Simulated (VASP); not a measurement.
Energy against volume of TlBr (CsCl type). These are rev-vdW-DF2, VASP's PBE PAW potentials (set 64) (plane waves; VASP) values and carry that method's errors.

```json
[
 {"V (Å³/atom)": "29.459", "E (eV/atom)": "-0.66137"},
 {"V (Å³/atom)": "30.400", "E (eV/atom)": "-0.66898"},
 {"V (Å³/atom)": "31.340", "E (eV/atom)": "-0.67136"},
 {"V (Å³/atom)": "32.280", "E (eV/atom)": "-0.66939"},
 {"V (Å³/atom)": "33.220", "E (eV/atom)": "-0.66379"}
]
```

Task: Fit a third-order Birch-Murnaghan equation of state.

Result: 
- volume per atom: 31.35 Å^3/atom
- bulk modulus: 24.6 GPa
- pressure derivative of the bulk modulus: 5.11
- lattice constant a: 3.973 Å

The compound is TlBr in the CsCl type structure. It was relaxed first.
